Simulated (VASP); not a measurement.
# AlB9N9 in VASP: a series of runs

Runs on AlB9N9. Level: PBE. Tasks: single point.

All numbers are computed with VASP 6.6.1; they aren't measurements. Logs are shortened: lines on timing, memory, paths and dates and some standing lists are left out, and cuts for length are marked.

## Step 1: The slab as given

The cell holds a slab with vacuum, 19 atoms: a = 7.530 Å, b = 7.530 Å, c = 11.000 Å, α = 90.00°, β = 90.00°, γ = 120.00°.

The cell was built by a generator and needn't be a form met in nature.

## Step 2: Single point, PBE, collinear spin, typed start

The input, INCAR:

```
ALGO = Normal
EDIFF = 1E-7
ENCUT = 520
GGA = PE
ISIF = 2
ISMEAR = 0
ISPIN = 2
LASPH = T
LCHARG = T
LELF = T
LORBIT = 11
LREAL = Auto
LVHAR = T
LWAVE = F
MAGMOM = 0 0 0 0 0 0 0 0 0 0 0 0 0 0 0 0 0 0 0.2
NBANDS = 56
NELM = 150
PREC = Accurate
SIGMA = 0.05
```

The input, KPOINTS:

```
k-points
0
Gamma
  2 2 1
```

The input, POSCAR:

```
AlB9N9
1.0
    7.5300000000      0.0000000000      0.0000000000
   -3.7650000000      6.5211710000      0.0000000000
    0.0000000000      0.0000000000     11.0000000000
B N Al
9 9 1
Direct
    0.0059964314      0.0115046822      0.0905640909
    0.0064329617      0.3436770789      0.0845300909
    0.0072823144      0.6763927828      0.0895007273
    0.3403262937      0.0098956154      0.0869543636
    0.3399845836      0.3440432708      0.0887610000
    0.3400479967      0.6767557544      0.0848190909
    0.6732448204      0.0104636115      0.0843396364
    0.6733734086      0.3435622222      0.0869910909
    0.6724609422      0.6766793878      0.0897720909
    0.2288248734      0.1211806898      0.0910197273
    0.2287988526      0.4545366162      0.0861600000
    0.2293379021      0.7878439317      0.0834710909
    0.5620994717      0.1214547203      0.0850819091
    0.5621254138      0.4547735368      0.0889163636
    0.5623752299      0.7880790122      0.0860999091
    0.8950539192      0.1218650761      0.0826276364
    0.8953530852      0.4546424254      0.0860006364
    0.8957941907      0.7881915687      0.0939008182
    0.0322997828      0.9072476400      0.3450353636
```

Potentials or basis: VASP PAW PBE potentials, release 64 (B, N, Al).

Started as:

```sh
$ cat potpaw_PBE.64/B/POTCAR potpaw_PBE.64/N/POTCAR potpaw_PBE.64/Al/POTCAR > POTCAR
$ mpirun -np 1 vasp_std > vasp.out
```

OUTCAR:

```text
EDIFF = 1E-7
   ENCUT = 520
   GGA = PE
   ISIF = 2
   ISMEAR = 0
   ISPIN = 2
   LASPH = T
   LORBIT = 11
   LREAL = Auto
   NELM = 150
   PREC = Accurate

 ion  position               nearest neighbor table
   1  0.006  0.012  0.091-  16 1.45  10 1.45  18 1.46
   2  0.006  0.344  0.085-  16 1.45  17 1.45  11 1.45
   3  0.007  0.676  0.090-  17 1.45  12 1.45  18 1.46
   4  0.340  0.010  0.087-  13 1.45  12 1.45  10 1.45
   5  0.340  0.344  0.089-  11 1.45  14 1.45  10 1.45
   6  0.340  0.677  0.085-  12 1.45  11 1.45  15 1.45
[... 10 lines left out ...]
  17  0.895  0.455  0.086-   3 1.45   8 1.45   2 1.45
  18  0.896  0.788  0.094-   1 1.46   3 1.46   9 1.46
  19  0.032  0.907  0.345-

  LATTYP: Found a hexagonal cell.
 ALAT       =     7.5300000000
 C/A-ratio  =     1.4608233732

  Lattice vectors:

 A1 = (   7.5300000000,   0.0000000000,   0.0000000000)
 A2 = (  -3.7650000000,   6.5211710000,   0.0000000000)
 A3 = (   0.0000000000,   0.0000000000,  11.0000000000)

Analysis of symmetry for initial positions (statically):
=====================================================================
 Subroutine PRICEL returns:
 Original cell was already a primitive cell.

 Routine SETGRP: Setting up the symmetry group for a
 hexagonal supercell.

 Subroutine GETGRP returns: Found  1 space group operations
 (whereof  1 operations were pure point group operations)
 out of a pool of 24 trial point group operations.

The static configuration has the point symmetry C_1 .

Analysis of symmetry for dynamics (positions and initial velocities):
=====================================================================
 Subroutine PRICEL returns:
 Original cell was already a primitive cell.

 Routine SETGRP: Setting up the symmetry group for a
 hexagonal supercell.

 Subroutine GETGRP returns: Found  1 space group operations
 (whereof  1 operations were pure point group operations)
 out of a pool of 24 trial point group operations.

The dynamic configuration has the point symmetry C_1 .

Analysis of structural, dynamic, and magnetic symmetry:
=====================================================================
 Subroutine PRICEL returns:
 Original cell was already a primitive cell.

 Routine SETGRP: Setting up the symmetry group for a
 hexagonal supercell.

 Subroutine GETGRP returns: Found  1 space group operations
 (whereof  1 operations were pure point group operations)
 out of a pool of 24 trial point group operations.

The overall configuration has the point symmetry C_1 .

 Subroutine INISYM returns: Found  1 space group operations
 (whereof  1 operations are pure point group operations),
 and found     1 'primitive' translations

----------------------------------------------------------------------------------------

                                     Primitive cell

  volume of cell :     540.1486

  direct lattice vectors                    reciprocal lattice vectors
     7.530000000  0.000000000  0.000000000     0.132802125  0.076673346  0.000000000
    -3.765000000  6.521171000  0.000000000     0.000000000  0.153346692  0.000000000
     0.000000000  0.000000000 11.000000000     0.000000000  0.000000000  0.090909091

  length of vectors
     7.530000000  7.529999748 11.000000000     0.153346687  0.153346692  0.090909091

  position of ions in fractional coordinates (direct lattice)
     0.005996431  0.011504682  0.090564091
     0.006432962  0.343677079  0.084530091
     0.007282314  0.676392783  0.089500727
     0.340326294  0.009895615  0.086954364
     0.339984584  0.344043271  0.088761000
     0.340047997  0.676755754  0.084819091
[... 11 lines left out ...]
     0.895794191  0.788191569  0.093900818
     0.032299783  0.907247640  0.345035364

  ion indices of the primitive-cell ions
   primitive index   ion index
                 1           1
                 2           2
                 3           3
                 4           4
                 5           5
                 6           6
[... 11 lines left out ...]
                18          18
                19          19

----------------------------------------------------------------------------------------

 KPOINTS: k-points

Automatic generation of k-mesh.
 Grid dimensions read from file:
 generate k-points for:    2    2    1

 Generating k-lattice:

  Cartesian coordinates                     Fractional coordinates (reciprocal lattice)
     0.066401062  0.038336673  0.000000000     0.500000000  0.000000000  0.000000000
     0.000000000  0.076673346  0.000000000     0.000000000  0.500000000  0.000000000
     0.000000000  0.000000000  0.090909091     0.000000000  0.000000000  1.000000000

  Length of vectors
     0.076673343  0.076673346  0.090909091

  Shift w.r.t. Gamma in fractional coordinates (k-lattice)
     0.000000000  0.000000000  0.000000000

 Subroutine IBZKPT returns following result:
 ===========================================

 Found      4 irreducible k-points:

 Following reciprocal coordinates:
            Coordinates               Weight
  0.000000  0.000000  0.000000      1.000000
  0.500000 -0.000000  0.000000      1.000000
  0.000000  0.500000  0.000000      1.000000
  0.500000  0.500000  0.000000      1.000000
   k-points           NKPTS =      4   k-points in BZ     NKDIM =      4   number of bands    NBANDS=     56
   number of dos      NEDOS =    301   number of ions     NIONS =     19
   total plane-waves  NPLWV = 263424
   dimension x,y,z NGX =    56 NGY =   56 NGZ =   84
   dimension x,y,z NGXF=   112 NGYF=  112 NGZF=  168
   ions per type =               9   9   1
   NGX,Y,Z   is equivalent  to a cutoff of  12.36, 12.36, 12.70 a.u.
   NGXF,Y,Z  is equivalent  to a cutoff of  24.73, 24.73, 25.39 a.u.
 SYSTEM =  unknown system
   PREC   = accura    normal or accurate (medium, high low for compatibility)
   ISTART =      0    job   : 0-new  1-cont  2-samecut
   ICHARG =      2    charge: 1-file 2-atom 10-const
   ISPIN  =      2    spin polarized calculation?
   LNONCOLLINEAR =      F non collinear calculations
   LSORBIT =      F    spin-orbit coupling
   LASPH  =      T    aspherical Exc in radial PAW
   ENCUT  =  520.0 eV  38.22 Ry    6.18 a.u.  14.00 14.00 20.45*2*pi/ulx,y,z
   NELM   =    150;   NELMIN=  2; NELMDL= -5     # of ELM steps
   EDIFF  = 0.1E-06   stopping-criterion for ELM
   LREAL  =      T    real-space projection
   EDIFFG = 0.1E-05   stopping-criterion for IOM
   NSW    =      0    number of steps for IOM
   IBRION =     -1    ionic relax: 0-MD 1-quasi-New 2-CG
   NFREE  =      0    steps in history (QN), initial steepest desc. (CG)
   ISIF   =      2    stress and relaxation
   ISYM   =      2    0-nonsym 1-usesym 2-fastsym
   POTIM  = 0.5000    time-step for ionic-motion
   TEBEG  =    0.0;   TEEND  =   0.0 temperature during run
   PSTRESS=    0.0 pullay stress
   NELECT =      75.0000    total number of electrons
   NUPDOWN=      -1.0000    fix difference up-down
   EMIN   =  10.00;   EMAX   =-10.00  energy-range for DOS
   EFERMI =   0.00;   METHOD = LEGACY
   ISMEAR =     0;   SIGMA  =   0.05  broadening in eV -4-tet -1-fermi 0-gaus
   EFERMI_NEDOS =   21; number of points for ismear=-14 and -15
   IALGO  =     38    algorithm
   IMIX   =      4    mixing-type and parameters
     AMIX     =   0.40;   BMIX     =  1.00
     AMIX_MAG =   1.60;   BMIX_MAG =  1.00
  volume/ion in A,a.u.               =      28.43       191.85
  Fermi-wavevector in a.u.,A,eV,Ry     =   0.847730  1.601977  9.777772  0.718646
  Thomas-Fermi vector in A             =   1.963282
   LORBIT       =     11    0 simple, 1 ext, 2 COOP (PROOUT), +10 PAW based schemes
   GGA     = PE    functional components
   LHFCALC =     F    Hartree Fock is set to
   AEXX    =    0.0000 exact exchange contribution
   IVDW    =     0    specifies the selected vdW correction
   LEPSILON=     F    determine dielectric tensor
   LRPA    =     F    only Hartree local field effects (RPA)
 spin polarized calculation
 Gauss-broadening in eV      SIGMA  =   0.05
  energy-cutoff  :      520.00
  volume of cell :      540.15
 maximum number of plane-waves:     14526
   NGX = 29   NGY = 29   NGZ = 41

 number of electron      75.0000001 magnetization       1.0000098

 Free energy of the ion-electron system (eV)
  ---------------------------------------------------
  ext. energy  EPLUGINS =         0.00000000
  ---------------------------------------------------
  free energy    TOTEN  =      -158.84441784 eV

  energy without entropy =     -158.84437899  energy(sigma->0) =     -158.84439841

 E-fermi :   0.2050     XC(G=0):  -4.5695

 val. band max:        0.0909938446   @ k =   0.0000   0.0000   0.0000
 cond. band min:       0.3190628749   @ k =   0.5000  -0.0000   0.0000
 fundamental gap:      0.2280690304
 Fermi energy:         0.2050283308

 spin component 1

 k-point     1 :       0.0000    0.0000    0.0000
  band No.  band energies     occupation
      1     -20.8139      1.00000
      2     -18.9566      1.00000
      3     -18.9117      1.00000
      4     -18.8744      1.00000
      5     -18.8559      1.00000
      6     -18.8470      1.00000
[... 41 lines left out ...]
     48       3.8435      0.00000
     49       3.8540      0.00000
[... 154 lines left out ...]
     48       3.5124      0.00000
     49       3.8359      0.00000
 Fermi energy:         0.2050283308

 spin component 2

 k-point     1 :       0.0000    0.0000    0.0000
  band No.  band energies     occupation
      1     -20.8072      1.00000
      2     -18.9532      1.00000
      3     -18.9069      1.00000
      4     -18.8678      1.00000
      5     -18.8434      1.00000
      6     -18.8395      1.00000
[... 41 lines left out ...]
     48       3.8745      0.00000
     49       3.9014      0.00000
[... 154 lines left out ...]
     48       3.5660      0.00000
     49       4.2133      0.00000
 [bands above 49 left out]

------------------------ aborting loop because EDIFF is reached ----------------------------------------

  FORCE on cell =-STRESS in cart. coord.  units (eV):
  Direction    XX          YY          ZZ          XY          YZ          ZX
  --------------------------------------------------------------------------------------
  -------------------------------------------------------------------------------------
  Total        1.5095941      1.3239767     -0.2311268     -0.2204758     -0.0964086     -0.0491421
  in kB        4.4777260      3.9271517     -0.6855634     -0.6539708     -0.2859651     -0.1457642
  external PRESSURE =       2.5731047 kB  Pullay stress =       0.0000000 kB

 VOLUME and BASIS-vectors are now :
 -----------------------------------------------------------------------------
  energy-cutoff  :      520.00
  volume of cell :      540.15
      direct lattice vectors                 reciprocal lattice vectors
     7.530000000  0.000000000  0.000000000     0.132802125  0.076673346  0.000000000
    -3.765000000  6.521171000  0.000000000     0.000000000  0.153346692  0.000000000
     0.000000000  0.000000000 11.000000000     0.000000000  0.000000000  0.090909091

 POSITION                                       TOTAL-FORCE (eV/Angst)
 -----------------------------------------------------------------------------------
      0.00184      0.07502      0.99620        -0.000761      0.008345      0.002439
     -1.24550      2.24118      0.92983         0.002542      0.004482     -0.002008
     -2.49178      4.41087      0.98451         0.001169      0.000331      0.000407
      2.52540      0.06453      0.95650        -0.002763     -0.000247     -0.003268
      1.26476      2.24357      0.97637        -0.000249      0.001390      0.000916
      0.01258      4.41324      0.93301        -0.001154      0.000588     -0.002194
[... 11 lines left out ...]
      3.77779      5.13993      1.03291         0.004452      0.004709      0.005160
     -3.17257      5.91632      3.79539        -0.018421     -0.035497     -0.005372
 -----------------------------------------------------------------------------------
    total drift:                                0.004313     -0.003364     -0.001515

  FREE ENERGIE OF THE ION-ELECTRON SYSTEM (eV)
  ---------------------------------------------------
  free  energy   TOTEN  =      -158.8444178370 eV

  energy  without entropy=     -158.8443789893  energy(sigma->0) =     -158.84439841

 total charge

# of ion       s       p       d       tot
------------------------------------------
    1        0.738   1.417   0.000   2.155
    2        0.741   1.418   0.000   2.159
    3        0.739   1.413   0.000   2.152
    4        0.741   1.416   0.000   2.157
    5        0.741   1.417   0.000   2.158
    6        0.741   1.419   0.000   2.160
[... 11 lines left out ...]
   18        1.226   2.771   0.000   3.997
   19        0.616   0.146   0.000   0.762
--------------------------------------------------
tot         18.302  37.983   0.000  56.285

 magnetization (x)

# of ion       s       p       d       tot
------------------------------------------
    1        0.001   0.008   0.000   0.008
    2        0.000   0.002   0.000   0.002
    3        0.000   0.004   0.000   0.004
    4       -0.000   0.000   0.000   0.000
    5        0.000   0.001   0.000   0.001
    6        0.000   0.004   0.000   0.004
[... 11 lines left out ...]
   18       -0.000  -0.001   0.000  -0.001
   19       -0.004   0.130   0.000   0.126
--------------------------------------------------
tot          0.000   0.174   0.000   0.174
```

It took 10 min on 1 thread of Intel Xeon Platinum 8375C at 2.90GHz (Ice Lake), shared host; peak memory 0.81 GiB.

What came out:

```yaml
Free_energy: -158.8444 eV
Largest_force: 0.040 eV/Å
Band_gap_on_the_k_mesh: 0.23 eV, indirect (least direct gap 0.31 eV)
Net_moment: 1.00 μB per cell
Site_moments: B +0.01, +0.00; N +0.00, +0.01, -0.00; Al +0.13 μB
Valence_electrons_inside_the_program's_atomic_spheres: B 2.15, 2.16; N 4.00, 4.01, 4.02; Al 0.76
```

Forces in eV/Å, atoms in the order of the input:
```
B   -0.001  0.008  0.002
B    0.003  0.004 -0.002
B    0.001  0.000  0.000
B   -0.003  0.000 -0.003
B    0.000  0.001  0.001
B   -0.001  0.001 -0.002
B    0.000  0.004 -0.002
B    0.005  0.001 -0.001
B   -0.002 -0.003  0.001
N    0.005 -0.001 -0.006
N    0.001  0.000  0.001
N   -0.001  0.006  0.006
N   -0.001  0.004  0.001
N    0.006  0.003 -0.001
N    0.005  0.005  0.003
N    0.001 -0.003  0.003
N   -0.004  0.002 -0.001
N    0.004  0.005  0.005
Al  -0.018 -0.035 -0.005
```

Caveat: the k mesh is coarse (spacing up to 0.48 Å⁻¹), so the values aren't converged.

## Step 3: Single point, PBE, collinear spin, typed start

The input, INCAR:

```
  PREC = Accurate
  ENCUT = 520
  EDIFF = 1E-7
  ISMEAR = 0
  SIGMA = 0.05
  LREAL = Auto
  LASPH = T
  NELM = 150
  ALGO = Normal
  ISIF = 2
  LWAVE = F
  LCHARG = T
  ISPIN = 2
  MAGMOM = 0 0 0 0 0 0 0 0 0 0 0 0 0 0 0 0 0 0 0.2
  LORBIT = 11
  GGA = PE
  LELF = T
  LVHAR = T
  NBANDS = 56
```

The input, KPOINTS:

```
regular mesh
0
Gamma
  2 2 1
```

The input, POSCAR:

```
AlB9N9
1.0
    7.5300000000      0.0000000000      0.0000000000
   -3.7650000000      6.5211710000      0.0000000000
    0.0000000000      0.0000000000     11.0000000000
B N Al
9 9 1
Direct
    0.0059494036      0.0112685283      0.0901727273
    0.0066842712      0.3437789011      0.0844028182
    0.0074036146      0.6766433513      0.0878625455
    0.3405828244      0.0098206288      0.0878562727
    0.3403180238      0.3443045735      0.0891910000
    0.3403187292      0.6768937665      0.0846258182
    0.6734377508      0.0105315441      0.0843808182
    0.6735745295      0.3436513166      0.0869845455
    0.6729147851      0.6769052675      0.0891712727
    0.2289676757      0.1211921908      0.0922055455
    0.2290340281      0.4546146697      0.0860415455
    0.2294226848      0.7877991545      0.0830475455
    0.5623656845      0.1215807713      0.0855124545
    0.5623560429      0.4548640114      0.0888434545
    0.5626004650      0.7881831346      0.0860120000
    0.8952779378      0.1219391425      0.0825710000
    0.8956442110      0.4548578775      0.0855421818
    0.8960220231      0.7882472335      0.0921820909
    0.0700040373      0.9473793894      0.3479400000
```

Potentials or basis: VASP PAW PBE potentials, release 64 (B, N, Al).

Started as:

```sh
$ cat potpaw_PBE.64/B/POTCAR potpaw_PBE.64/N/POTCAR potpaw_PBE.64/Al/POTCAR > POTCAR
$ mpirun -np 1 vasp_std > vasp.out
```

It took 9.4 min on 1 thread of Intel Xeon Platinum 8375C at 2.90GHz (Ice Lake), shared host; peak memory 0.82 GiB.

It converged, with:

```yaml
Free_energy: -158.8384 eV
Largest_force: 0.004 eV/Å
Band_gap_on_the_k_mesh: 0.28 eV, indirect (least direct gap 0.39 eV)
Net_moment: 1.00 μB per cell
Site_moments: B +0.01, +0.00; N +0.00, -0.00, +0.01; Al +0.13 μB
Valence_electrons_inside_the_program's_atomic_spheres: B 2.16, 2.15; N 4.00, 4.01, 4.02; Al 0.76
```

Forces on the atoms (eV/Å):
```
B   -0.001 -0.001  0.001
B   -0.001  0.001 -0.001
B   -0.002  0.001 -0.001
B   -0.002  0.000 -0.001
B    0.000 -0.003  0.000
B    0.000  0.001 -0.001
B   -0.001  0.002 -0.001
B    0.003 -0.001 -0.001
B    0.002 -0.001  0.001
N    0.001  0.000  0.000
N    0.000 -0.001  0.000
N    0.000  0.000  0.001
N   -0.001  0.001  0.001
N    0.000  0.000 -0.001
N    0.001  0.001  0.000
N    0.001 -0.001  0.001
N   -0.001  0.000  0.000
N    0.001  0.000  0.000
Al  -0.003  0.002  0.000
```

Levels at points of the mesh, in eV from the valence-band top:
Spin up:
| k point | band 36 | band 37 | band 38 | band 39 | band 40 | band 41 |
| --- | --- | --- | --- | --- | --- | --- |
| (0.00, 0.00, 0.00) | -3.33 | -3.28 | 0.00 | 0.50 | 0.62 | 1.38 |
| (0.50, 0.00, 0.00) | -4.17 | -4.15 | -0.11 | 0.28 | 0.60 | 1.57 |
| (0.00, 0.50, 0.00) | -4.17 | -4.15 | -0.11 | 0.28 | 0.60 | 1.56 |
| (0.50, 0.50, 0.00) | -4.22 | -4.11 | -0.26 | 0.44 | 0.67 | 1.51 |
Spin down:
```csv
k point,band 33,band 34,band 35,band 36,band 37,band 38,band 39,band 40,band 41,band 42
"(0.00, 0.00, 0.00)",-4.63,-4.62,-3.92,-3.32,-3.25,0.77,0.81,1.13,1.40,1.64
"(0.50, 0.00, 0.00)",-4.48,-4.31,-4.30,-4.16,-3.81,0.47,0.82,1.08,1.62,2.16
"(0.00, 0.50, 0.00)",-4.48,-4.31,-4.30,-4.16,-3.81,0.47,0.82,1.08,1.62,2.16
"(0.50, 0.50, 0.00)",-4.45,-4.30,-4.30,-4.19,-3.79,0.72,0.74,0.90,1.62,2.14
```

Caveat: the k mesh is coarse (spacing up to 0.48 Å⁻¹), so the values aren't converged.

[end of part 1 of 2]
